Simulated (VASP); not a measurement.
# HfIr3 in VASP: a series of runs

Runs on HfIr3. Level: PBE. Tasks: single point.

Program: VASP 6.6.1. These are calculated values, not measurements. Logs are shortened: lines on timing, memory, paths and dates and some standing lists are left out, and cuts for length are marked.

**1. The structure**

The cell holds a slab with vacuum, 4 atoms: a = 4.063 Å, b = 4.069 Å, c = 13.709 Å, α = 90.00°, β = 90.00°, γ = 89.89°.

The cell was built by a generator and needn't be a form met in nature.

**2. Single point, PBE**

The input, INCAR:

```
SYSTEM = HfIr3
PREC = Accurate
ENCUT = 520
EDIFF = 1E-7
ISMEAR = -1
SIGMA = 0.05
LREAL = .False.
LASPH = .True.
NELM = 100
ALGO = Normal
ISIF = 2
LWAVE = .False.
LCHARG = .False.
GGA = PE
NBANDS = 26
```

The input, KPOINTS:

```
regular mesh
0
Gamma
  4 4 1
  0 0 0
```

The input, POSCAR:

```
HfIr3
1.0
   -4.0625950000      0.0000000000      0.0000000000
   -0.0079730000      4.0689120000      0.0000000000
    0.0000000000      0.0000000000    -13.7085550000
Ir Hf
3 1
Direct
    0.0050351852      0.5161271613      0.9282710687
    0.4853539485      0.4878308993      0.7625075728
    0.5792326327      0.9674404362      0.9278198906
    0.9785762391      0.0437807453      0.7763068391
```

Potentials or basis: VASP PAW PBE potentials, release 64 (Ir, Hf_pv).

Launch:

```bash
$ cat potpaw_PBE.64/Ir/POTCAR potpaw_PBE.64/Hf_pv/POTCAR > POTCAR
$ mpirun -np 1 vasp_std > vasp.out
```

OUTCAR:

```text
SYSTEM = HfIr3
   PREC = Accurate
   ENCUT = 520
   EDIFF = 1E-7
   ISMEAR = -1
   LREAL = .False.
   LASPH = .True.
   NELM = 100
   ISIF = 2
   GGA = PE

 ion  position               nearest neighbor table
   1  0.005  0.516  0.928-   3 2.52   3 2.83   4 2.84   3 2.97   4 2.99   2 3.00   2 3.10   3 3.23

   2  0.485  0.488  0.763-   4 2.70   4 2.75   1 3.00   3 3.02   4 3.03   4 3.06   1 3.10   3 3.12

   3  0.579  0.967  0.928-   1 2.52   4 2.65   1 2.83   1 2.97   2 3.02   2 3.12   4 3.22   1 3.23

   4  0.979  0.044  0.776-   3 2.65   2 2.70   2 2.75   1 2.84   1 2.99   2 3.03   2 3.06   3 3.22

  LATTYP: Found a simple monoclinic cell.
 ALAT       =     4.0625950000
 B/A-ratio  =     3.3743346309
 C/A-ratio  =     1.0015568403
 COS(beta)  =    -0.0019594881

  Lattice vectors:

 A1 = (  -4.0625950000,   0.0000000000,   0.0000000000)
 A2 = (   0.0000000000,   0.0000000000, -13.7085550000)
 A3 = (   0.0079730000,  -4.0689120000,   0.0000000000)

Analysis of symmetry for initial positions (statically):
=====================================================================
 Subroutine PRICEL returns:
 Original cell was already a primitive cell.

 Routine SETGRP: Setting up the symmetry group for a
 simple monoclinic supercell.

 Subroutine GETGRP returns: Found  1 space group operations
 (whereof  1 operations were pure point group operations)
 out of a pool of  4 trial point group operations.

The static configuration has the point symmetry C_1 .

Analysis of symmetry for dynamics (positions and initial velocities):
=====================================================================
 Subroutine PRICEL returns:
 Original cell was already a primitive cell.

 Routine SETGRP: Setting up the symmetry group for a
 simple monoclinic supercell.

 Subroutine GETGRP returns: Found  1 space group operations
 (whereof  1 operations were pure point group operations)
 out of a pool of  4 trial point group operations.

The dynamic configuration has the point symmetry C_1 .

 Subroutine INISYM returns: Found  1 space group operations
 (whereof  1 operations are pure point group operations),
 and found     1 'primitive' translations

[... 76 lines left out ...]
   ICHARG =      2    charge: 1-file 2-atom 10-const
   ISPIN  =      1    spin polarized calculation?
   LNONCOLLINEAR =      F non collinear calculations
   LSORBIT =      F    spin-orbit coupling
   LASPH  =      T    aspherical Exc in radial PAW
   ENCUT  =  520.0 eV  38.22 Ry    6.18 a.u.   7.55  7.57 25.49*2*pi/ulx,y,z
   NELM   =    100;   NELMIN=  2; NELMDL= -5     # of ELM steps
   EDIFF  = 0.1E-06   stopping-criterion for ELM
   LREAL  =      F    real-space projection
   EDIFFG = 0.1E-05   stopping-criterion for IOM
   NSW    =      0    number of steps for IOM
   IBRION =     -1    ionic relax: 0-MD 1-quasi-New 2-CG
   NFREE  =      0    steps in history (QN), initial steepest desc. (CG)
   ISIF   =      2    stress and relaxation
   ISYM   =      2    0-nonsym 1-usesym 2-fastsym
   POTIM  = 0.5000    time-step for ionic-motion
   TEBEG  =    0.0;   TEEND  =   0.0 temperature during run
   PSTRESS=    0.0 pullay stress
   NELECT =      37.0000    total number of electrons
   NUPDOWN=      -1.0000    fix difference up-down
   EMIN   =  10.00;   EMAX   =-10.00  energy-range for DOS
   EFERMI =   0.00;   METHOD = LEGACY
   ISMEAR =    -1;   SIGMA  =   0.05  broadening in eV -4-tet -1-fermi 0-gaus
   EFERMI_NEDOS =   21; number of points for ismear=-14 and -15
   IALGO  =     38    algorithm
   IMIX   =      4    mixing-type and parameters
     AMIX     =   0.40;   BMIX     =  1.00
     AMIX_MAG =   1.60;   BMIX_MAG =  1.00
  volume/ion in A,a.u.               =      56.65       382.31
  Fermi-wavevector in a.u.,A,eV,Ry     =   0.894783  1.690894 10.893315  0.800636
  Thomas-Fermi vector in A             =   2.017031
   LORBIT       =      0    0 simple, 1 ext, 2 COOP (PROOUT), +10 PAW based schemes
   GGA     = PE    functional components
   LHFCALC =     F    Hartree Fock is set to
   AEXX    =    0.0000 exact exchange contribution
   IVDW    =     0    specifies the selected vdW correction
   LEPSILON=     F    determine dielectric tensor
   LRPA    =     F    only Hartree local field effects (RPA)
 non-spin polarized calculation
  energy-cutoff  :      520.00
  volume of cell :      226.61
 maximum number of plane-waves:      6136
   NGX = 15   NGY = 15   NGZ = 51

 number of electron      36.9999997 magnetization

 Free energy of the ion-electron system (eV)
  ---------------------------------------------------
  ext. energy  EPLUGINS =         0.00000000
  ---------------------------------------------------
  free energy    TOTEN  =       -32.24175546 eV

  energy without entropy =      -32.14049408  energy(sigma->0) =      -32.19112477

 E-fermi :  -1.3000     XC(G=0):  -5.3218

 val. band max:       -1.3067355362   @ k =   0.2500   0.0000   0.0000
 cond. band min:      -1.2845534975   @ k =   0.5000   0.0000   0.0000
 fundamental gap:      0.0221820387
 Fermi energy:        -1.3000263510

 k-point     1 :       0.0000    0.0000    0.0000
  band No.  band energies     occupation
      1     -32.4666      2.00000
      2     -32.3207      2.00000
      3     -32.2866      2.00000
      4      -8.1228      2.00000
      5      -6.1625      2.00000
      6      -5.5343      2.00000
[... 279 lines left out ...]
     25       1.8874      0.00000
     26       2.2413      0.00000

------------------------ aborting loop because EDIFF is reached ----------------------------------------

  FORCE on cell =-STRESS in cart. coord.  units (eV):
  Direction    XX          YY          ZZ          XY          YZ          ZX
  --------------------------------------------------------------------------------------
  -------------------------------------------------------------------------------------
  Total      -12.5518441    -13.3823767     -7.3661338      1.2476168     -0.0701308      0.1821945
  in kB      -88.7451472    -94.6172513    -52.0806843      8.8210092     -0.4958452      1.2881678
  external PRESSURE =     -78.4810276 kB  Pullay stress =       0.0000000 kB

 VOLUME and BASIS-vectors are now :
 -----------------------------------------------------------------------------
  energy-cutoff  :      520.00
  volume of cell :      226.61
      direct lattice vectors                 reciprocal lattice vectors
    -4.062595000  0.000000000  0.000000000    -0.246148090 -0.000482325  0.000000000
    -0.007973000  4.068912000  0.000000000     0.000000000  0.245765944  0.000000000
     0.000000000  0.000000000-13.708555000     0.000000000  0.000000000 -0.072947149

 POSITION                                       TOTAL-FORCE (eV/Angst)
 -----------------------------------------------------------------------------------
     -0.02457      2.10008    -12.72526        -0.179672      0.041713      1.801511
     -1.97569      1.98494    -10.45288         0.298065      0.059523     -2.241066
     -2.36090      3.93643    -12.71907         0.119902     -0.002690      1.522462
     -3.97591      0.17814    -10.64205        -0.238295     -0.098545     -1.082908
 -----------------------------------------------------------------------------------
    total drift:                               -0.000190      0.000280     -0.000097

  FREE ENERGIE OF THE ION-ELECTRON SYSTEM (eV)
  ---------------------------------------------------
  free  energy   TOTEN  =       -32.2417554591 eV

  energy  without entropy=      -32.1404940774  energy(sigma->0) =      -32.19112477
```

stdout:

```text
POSCAR found type information on POSCAR IrHf
 POSCAR found :  2 types and       4 ions
 scaLAPACK will be used
 LDA part: xc-table for (Slater+PW92), standard interpolation
 POSCAR, INCAR and KPOINTS ok, starting setup
 FFT: planning ... GRIDC
 FFT: planning ... GRID_SOFT
 FFT: planning ... GRID
 WAVECAR not read
 entering main loop
```

Run time: 77 s. Hardware: 1 thread of Intel Xeon 6975P-C (Granite Rapids), shared host; peak memory 0.32 GiB.

What came out:

| Quantity | Value |
| --- | --- |
| Free energy | -32.2418 eV |
| Largest force | 2.262 eV/Å |
| Band gap on the k mesh | none (metal or under the smearing width) |

Forces on the atoms (eV/Å):
```
Ir  -0.180  0.042  1.802
Ir   0.298  0.060 -2.241
Ir   0.120 -0.003  1.522
Hf  -0.238 -0.099 -1.083
```

Levels at points of the mesh, in eV from the Fermi level:
| k point | band 15 | band 16 | band 17 | band 18 | band 19 | band 20 | band 21 | band 22 | band 23 | band 24 |
| --- | --- | --- | --- | --- | --- | --- | --- | --- | --- | --- |
| (0.00, 0.00, 0.00) | -0.80 | -0.44 | -0.06 | 0.03 | 0.40 | 1.31 | 1.57 | 2.69 | 3.08 | 3.12 |
| (0.50, 0.00, 0.00) | -1.28 | -1.14 | -0.84 | -0.66 | -0.32 | 0.02 | 0.23 | 1.05 | 1.87 | 2.88 |
| (0.00, 0.50, 0.00) | -1.38 | -1.04 | -0.81 | -0.51 | -0.28 | -0.05 | 0.14 | 1.20 | 1.68 | 2.79 |
| (0.50, 0.50, 0.00) | -0.80 | -0.71 | -0.59 | -0.33 | 0.12 | 0.34 | 1.77 | 1.98 | 2.24 | 2.81 |

Caveat: the k mesh is coarse (spacing up to 0.39 Å⁻¹), so the values aren't converged.

**3. Single point, PBE**

The input, INCAR:

```
SYSTEM = HfIr3
  PREC = Accurate
  ENCUT = 520
  EDIFF = 1E-6
  ISMEAR = -1
  SIGMA = 0.05
  LREAL = .FALSE.
  LASPH = .TRUE.
  NELM = 100
  ALGO = Normal
  ISIF = 2
  LWAVE = .FALSE.
  LCHARG = .TRUE.
  GGA = PE
  LELF = .TRUE.
  LVHAR = .TRUE.
  NBANDS = 26
```

The input, KPOINTS:

```
regular mesh
0
G
  4 4 1
  0 0 0
```

The input, POSCAR:

```
HfIr3
1.0
   -4.0625950000      0.0000000000      0.0000000000
   -0.0079730000      4.0689120000      0.0000000000
    0.0000000000      0.0000000000    -13.7085550000
Ir Hf
3 1
Direct
    0.0013711731      0.5170549277      0.9141360997
    0.4696945679      0.4998365656      0.7706223595
    0.5745921745      0.9726206907      0.9237760654
    0.9600915045      0.0564472763      0.7888864289
```

Potentials or basis: VASP PAW PBE potentials, release 64 (Ir, Hf_pv).

Launch:

```bash
$ cat potpaw_PBE.64/Ir/POTCAR potpaw_PBE.64/Hf_pv/POTCAR > POTCAR
$ mpirun -np 1 vasp_std > vasp.out
```

It took 60 s on 1 thread of Intel Xeon 6975P-C (Granite Rapids), shared host; peak memory 0.32 GiB.

It converged, with:

```yaml
Free_energy: -32.7006 eV
Largest_force: 2.236 eV/Å
Band_gap_on_the_k_mesh: none (metal or under the smearing width)
```

Forces in eV/Å, atoms in the order of the input:
```
Ir  -0.623  0.280  0.000
Ir   0.086  0.392 -1.626
Ir   1.845  0.215  0.045
Hf  -1.308 -0.887  1.582
```

Levels at points of the mesh, in eV from the Fermi level:
```
           k point  band 14  band 15  band 16  band 17  band 18  band 19  band 20  band 21  band 22  band 23
(0.00, 0.00, 0.00)    -1.09    -0.74    -0.34    -0.17     0.03     0.37     1.40     1.52     3.18     3.26
(0.50, 0.00, 0.00)    -1.60    -1.37    -1.12    -0.80    -0.76    -0.30     0.02     0.39     1.54     2.38
(0.00, 0.50, 0.00)    -1.65    -1.43    -0.96    -0.85    -0.54    -0.29     0.02     0.31     1.59     2.28
(0.50, 0.50, 0.00)    -1.26    -0.97    -0.90    -0.73    -0.64     0.17     0.41     1.88     1.99     2.47
```

Caveat: the k mesh is coarse (spacing up to 0.39 Å⁻¹), so the values aren't converged. Spin-orbit coupling is left out, which matters for the levels of Hf, Ir.
